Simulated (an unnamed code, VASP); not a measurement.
# Ti3Si13O32 (amorphous 81SiO2-19TiO2 (mol %)) in two plane-wave programs, part 2 of 2

One calculation is typed for both programs; each brings its own data sets. How far apart do they land? Of the first pair: The structure shown is the start of the unnamed-code relaxation below; VASP solves that cell, so the two are compared at the walk's first step.

VASP 6.6.1 and the unnamed code.

So far. Step 4 (Comparison): The forces differ by 17 meV/Å r.m.s., which is 2.0 % of the r.m.s. force of 0.872 eV/Å (both taken over all components). Step 5 (unnamed code: relaxation, PBE): This is the run of step 2 again, met here at its other cell.

### Step 6. VASP: single point, PBE, relaxed cell, pair 2

Level of this step: PBE, no spin polarisation; plane waves and PAW (Si, Ti_sv, O) (VASP).

The same cell, functional, mesh and smearing now go to VASP, with its own data sets.

INCAR reads:

```
SYSTEM = Ti3Si13O32
PREC = Accurate
ENCUT = 600
EDIFF = 1E-06
NELM = 120
ISMEAR = -1
SIGMA = 0.025
LREAL = Auto
ALGO = Normal
GGA = PE
NBANDS = 352
LASPH = .TRUE.
LORBIT = 11
LWAVE = .FALSE.
LCHARG = .FALSE.
ISIF = 2
GGA_COMPAT = .FALSE.
EFERMI = MIDGAP
NCORE = 2
```

POSCAR reads:

```
Ti3Si13O32
1.0
   11.4029440000     -0.1335830000      0.1149300000
   -0.1335830000     11.6460470000      0.4421590000
    0.1149300000      0.4421590000     11.2441740000
Si Ti O
26 6 64
Direct
    0.2810600000      0.6146400000      0.7755600000
    0.9424900000      0.4504300000      0.6849300000
    0.6751200000      0.8555300000      0.2502400000
    0.7487200000      0.2437100000      0.7022300000
    0.0627100000      0.5107800000      0.9194800000
    0.4342800000      0.7674200000      0.6099600000
    0.7550700000      0.4019500000      0.1784300000
    0.1512600000      0.2956200000      0.0781200000
    0.5458700000      0.5228100000      0.5775700000
    0.9948800000      0.3773900000      0.2845200000
    0.3560300000      0.0493500000      0.7803900000
    0.2475300000      0.9053200000      0.2475500000
    0.7913300000      0.6241700000      0.5486400000
    0.9327300000      0.5884100000      0.1564800000
    0.6787300000      0.2566200000      0.9722500000
    0.6697200000      0.7785700000      0.7092800000
    0.1305200000      0.7598300000      0.4530100000
    0.8861300000      0.7492000000      0.3320800000
    0.1862700000      0.4999100000      0.5669900000
    0.5141400000      0.1554100000      0.5768900000
    0.3280500000      0.3062800000      0.4424000000
    0.0848600000      0.1936700000      0.4253300000
    0.5099100000      0.4379300000      0.3161000000
    0.4593700000      0.9572800000      0.4014200000
    0.8022900000      0.0211800000      0.0661500000
    0.0385700000      0.0795500000      0.1852800000
    0.5400200000      0.5472200000      0.8504200000
    0.8561900000      0.9808200000      0.7927600000
    0.4015100000      0.1823800000      0.0098900000
    0.1121500000      0.9817300000      0.6286300000
[... 60 atom lines left out ...]
    0.1325700000      0.9775100000      0.2063300000
    0.7495700000      0.7472400000      0.5941500000
    0.4478800000      0.0389700000      0.0635800000
    0.6961600000      0.2838600000      0.8288800000
    0.3891500000      0.5904800000      0.8666800000
    0.0204500000      0.3195300000      0.4182200000
```

KPOINTS reads:

```
Automatic mesh
0
Gamma
1 1 1
0 0 0
```

PAW data sets: Si, Ti_sv and O (PBE family, release 64).

Launch:

```console
$ mpirun -np 8 vasp_gam
```

Output:

```text
[... set-up lines as in an earlier step ...]
 entering main loop
       N       E                     dE             d eps       ncg     rms          rms(c)
DAV:   1     0.703900020995E+04    0.70390E+04   -0.34579E+05   712   0.180E+03
DAV:   2     0.616788977549E+02   -0.69773E+04   -0.65831E+04   832   0.454E+02
DAV:   3    -0.844686101929E+03   -0.90636E+03   -0.89659E+03   800   0.181E+02
DAV:   4    -0.901374048935E+03   -0.56688E+02   -0.56476E+02  1040   0.447E+01
[...]
DAV:  19    -0.770498644184E+03    0.20702E-05   -0.22601E-05   856   0.134E-02    0.680E-03
DAV:  20    -0.770498642998E+03    0.11867E-05   -0.29344E-06   608   0.595E-03    0.505E-03
DAV:  21    -0.770498642447E+03    0.55080E-06   -0.13069E-06   528   0.441E-03
   1 F= -.77049864E+03 E0= -.77049864E+03  d E =0.000000E+00
```

OUTCAR, selected parts (step 6):

```text
  Total       -0.1046792     -0.1456556      0.0176572      0.1244890     -0.1554005      0.0219420
  in kB       -0.1125133     -0.1565563      0.0189786      0.1338056     -0.1670306      0.0235841
  external PRESSURE =      -0.0833637 kB  Pullay stress =       0.0000000 kB

 POSITION                                       TOTAL-FORCE (eV/Angst)
 -----------------------------------------------------------------------------------
      3.21194      7.46350      9.02460        -0.036402      0.026734      0.017145
     10.76571      5.42268      8.00895        -0.000726     -0.029876      0.001932
[...]
3.10062      6.29280      7.90035         0.002684      0.003636      0.003007
     10.47805      8.34730      2.62628        -0.000221      0.018346      0.004693
     10.25380      6.85075      7.40493        -0.003224      0.005525     -0.003416
      1.80882      7.42096      9.88497        -0.000309     -0.012548     -0.005748
      5.48575      7.73545      6.65437         0.005867     -0.005191      0.011619
     10.33518      0.39211      1.93370         0.000265     -0.000502     -0.017681
      9.83258      3.88590      3.00245         0.006137      0.001939      0.002521
     -0.06162      6.70317      0.58470        -0.006219     -0.015646      0.006859
      0.87926      2.02698      0.90495        -0.003249     -0.002196     -0.004510
      2.95896      5.07807      5.61523         0.002502     -0.012652      0.003250
      6.37227     10.60031      4.12558        -0.004109     -0.001081      0.003595
[...]
-----------------------------------------------------------------------------------
    total drift:                                0.002206      0.008227      0.007536

  FREE ENERGIE OF THE ION-ELECTRON SYSTEM (eV)
  ---------------------------------------------------
  free  energy   TOTEN  =      -770.4986424469 eV

  energy  without entropy=     -770.4986424469  energy(sigma->0) =     -770.49864245

[... 1 part as in an earlier step ...]

[... 2 further parts left out ...]
[key lines of the parts left out:]
E-fermi :   1.5984
```

The run ends at a pressure of -0.01 GPa, with forces up to 0.070 eV/Å.

### Step 7. Differences

What differs besides the data sets and the points named for the pairs above, as far as they apply: the cutoff is 420 eV in the unnamed code and 600 eV in VASP (PREC = Accurate, projectors in real space). Total energies have different zeros and are not compared.

Compared:

| quantity | unnamed code | VASP | difference |
| --- | --- | --- | --- |
| pressure (GPa) | 0.01 | -0.01 | +0.02 |
| gap on the k mesh (eV) | 3.673 | 3.648 | +0.026 |

The largest component of a force difference here is 71 meV/Å. A gap on the mesh is an upper bound, since the band edges may lie between its points.

### Step 8. What came out

| Quantity | Value |
| --- | --- |
| r.m.s. force difference (single point, PBE, start cell, pair 1) | 2.0 % of the r.m.s. force |
| r.m.s. force difference (single point, PBE, relaxed cell, pair 2) | 18 meV/Å |

What this shows: The r.m.s. force difference is 18 meV/Å (single point, PBE, relaxed cell, pair 2), beyond the 12 meV/Å picked in this series as the mark of a large difference. What causes the difference of the single point, PBE, relaxed cell, pair 2 pair stays open here. Such differences can come from data sets, numerical settings and the points named under the comparisons, not from the functional's error against experiment.

[Lines on the potential files, build, host, timing and source positions are cut from VASP's logs without a mark.]

[Logs are printed without paths, hosts, clocks, repeated set-up lines and the standing remarks that a program may print on its own settings, such as how far it seeks lower states.]

[Hosts, paths, dates, database ids (printed as entryN), source tags and the programs' standing remarks are cut or masked in the printed files.]

[VASP runs that did not converge can be left out without a line of their own.]
